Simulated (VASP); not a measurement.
Se (trig): the band gap from VASP (plane waves, PAW) at several levels of theory. Gaps are without spin-orbit coupling. Each level names its cell: its own relaxed one, PBE's, or the starting one. A gap is the smallest over the k-mesh and a band path; hybrids may have named points in place of the path, and GW has the mesh alone. Without a dispersion term in the relaxation, distances and binding between the weakly bound layers, chains or molecules are unreliable, and so is what depends on them. mBJ is a potential without an energy functional, so only the levels count.

| level | band gap (eV) |
|---|---|
| LDA (own cell) | 0.25 |
| PBE (own cell) | 1.02 |
| PBEsol (own cell) | 0.38 |
| RPBE (own cell) [volume +123 % from the start] | 1.90 |
| AM05 (own cell) | 0.68 |
| PBE-D3(BJ) (own cell) | 0.46 |
| PBE-D4 (own cell) | 0.44 |
| optB88-vdW (own cell) | 0.57 |
| rev-vdW-DF2 (own cell) | 0.45 |
| SCAN (own cell) | 1.21 |
| r2SCAN (own cell) | 1.32 |
| mBJ (TB09) (PBE cell) | 1.49 |
| HSE06 (PBE cell) | 1.80 |
| PBE0 (PBE cell) | 2.40 |

The cell of the LDA (own cell) run:

```cif
data_Se3
_chemical_formula_sum 'Se3'
_space_group_name_H-M_alt 'P 1'
_space_group_IT_number 1
_cell_length_a 3.95285
_cell_length_b 3.95285
_cell_length_c 5.12008
_cell_angle_alpha 90.000
_cell_angle_beta 90.000
_cell_angle_gamma 120.000
loop_
_space_group_symop_operation_xyz
  'x, y, z'
loop_
_atom_site_label
_atom_site_type_symbol
_atom_site_fract_x
_atom_site_fract_y
_atom_site_fract_z
_atom_site_occupancy
Se1 Se 0.00000 0.25564 0.66667 1
Se2 Se 0.74436 0.74436 0.00000 1
Se3 Se 0.25564 0.00000 0.33333 1
```

Only levels that ran to the end are used. Left out are those held back, those with too coarse a band path, GW runs whose mesh misses a band edge, hybrids' fits of cells that aren't cubic and levels without matching references; a question may draw on a part of the rest.

The compound is Se in the trig structure.
